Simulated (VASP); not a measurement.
Method: PBEsol GGA with spin-orbit coupling, VASP's PBE PAW potentials (set 64) (plane waves; VASP).

VASP input:

File POSCAR:
```
ZrN
2.2770610
  0.0000000000   0.9999998246   0.9999998246
  0.9999998246   0.0000000000   0.9999998246
  0.9999998246   0.9999998246   0.0000000000
Zr N
1 1
Direct
  0.0000000000   0.0000000000   0.0000000000
  0.5000000000   0.5000000000   0.5000000000
```

### INCAR
```
ALGO  =  Normal
EDIFF  =  1E-6
ENCUT  =  520
GGA  =  PS
GGA_COMPAT  =  F
ISMEAR  =  0
LASPH  =  T
LCHARG  =  F
LMAXMIX  =  4
LREAL  =  F
LSORBIT  =  T
LWAVE  =  F
MAGMOM  =  6*0
NELM  =  100
PREC  =  Accurate
SIGMA  =  0.05
SYSTEM  =  ZrN
```

### KPOINTS_OPT
```
k-points along high-symmetry lines
8
Line-mode
Reciprocal
  0.000000   0.000000   0.000000 ! GAMMA
  0.500000   0.000000   0.500000 ! X

  0.500000   0.000000   0.500000 ! X
  0.625000   0.250000   0.625000 ! U

  0.375000   0.375000   0.750000 ! K
  0.000000   0.000000   0.000000 ! GAMMA

  0.000000   0.000000   0.000000 ! GAMMA
  0.500000   0.500000   0.500000 ! L

  0.500000   0.500000   0.500000 ! L
  0.500000   0.250000   0.750000 ! W

  0.500000   0.250000   0.750000 ! W
  0.500000   0.000000   0.500000 ! X
```

### KPOINTS
```
Automatic
0
Gamma
 12 12 12
0 0 0
```

POTCAR, in this order: Zr_sv N (PBE.64 set). Program: vasp_ncl.

What VASP printed:

**OSZICAR**
```
       N       E                     dE             d eps       ncg     rms          rms(c)
DAV:   1     0.146671108966E+03    0.14667E+03   -0.95607E+03  3456   0.146E+03
DAV:   2    -0.144974948118E+02   -0.16117E+03   -0.15421E+03  4160   0.408E+02
DAV:   3    -0.244657464489E+02   -0.99683E+01   -0.98783E+01  5848   0.907E+01
DAV:   4    -0.248278503915E+02   -0.36210E+00   -0.36190E+00  4304   0.139E+01
DAV:   5    -0.248367546938E+02   -0.89043E-02   -0.89030E-02  5184   0.181E+00    0.237E+01
DAV:   6    -0.216933009814E+02    0.31435E+01   -0.15461E+01  4192   0.327E+01    0.101E+01
DAV:   7    -0.216570917570E+02    0.36209E-01   -0.13440E+00  4984   0.832E+00    0.685E+00
DAV:   8    -0.216384607485E+02    0.18631E-01   -0.24111E-01  3984   0.417E+00    0.767E-01
DAV:   9    -0.216293150445E+02    0.91457E-02   -0.66961E-02  4784   0.171E+00    0.396E-01
DAV:  10    -0.216290222158E+02    0.29283E-03   -0.59373E-03  4120   0.798E-01    0.169E-01
DAV:  11    -0.216290460909E+02   -0.23875E-04   -0.26103E-04  4696   0.185E-01    0.312E-02
DAV:  12    -0.216290445175E+02    0.15734E-05   -0.13424E-05  4664   0.356E-02    0.124E-02
DAV:  13    -0.216290422690E+02    0.22485E-05   -0.20214E-06  3552   0.154E-02    0.246E-03
DAV:  14    -0.216290424130E+02   -0.14401E-06   -0.21747E-07  2104   0.602E-03
   1 F= -.21629042E+02 E0= -.21629020E+02  d E =-.444307E-04  mag=     0.0000     0.0000     0.0000
       N       E                     dE             ncg
```

File OUTCAR:
```
------------------------ aborting loop because EDIFF is reached ----------------------------------------
  FORCE on cell =-STRESS in cart. coord.  units (eV):
  Direction    XX          YY          ZZ          XY          YZ          ZX
  --------------------------------------------------------------------------------------
  Total       -0.0046967     -0.0046967     -0.0046967     -0.0000000      0.0000000      0.0000000
  in kB       -0.3186747     -0.3186747     -0.3186747     -0.0000000      0.0000000      0.0000000
  external PRESSURE =      -0.3186747 kB  Pullay stress =       0.0000000 kB
  volume of cell :       23.61
      direct lattice vectors                 reciprocal lattice vectors
     0.000000000  2.277060601  2.277060601    -0.219581332  0.219581332  0.219581332
     2.277060601  0.000000000  2.277060601     0.219581332 -0.219581332  0.219581332
     2.277060601  2.277060601  0.000000000     0.219581332  0.219581332 -0.219581332
  FREE ENERGIE OF THE ION-ELECTRON SYSTEM (eV)
  ---------------------------------------------------
  free  energy   TOTEN  =       -21.6290424130 eV

  energy  without entropy=      -21.6289979823  energy(sigma->0) =      -21.62902020

 Ion:    1  E_soc:     -0.1374417

 Ion:    2  E_soc:     -0.0001624
```
(Selected blocks of OUTCAR.)

The compound is ZrN in the rock salt structure. It was relaxed first.
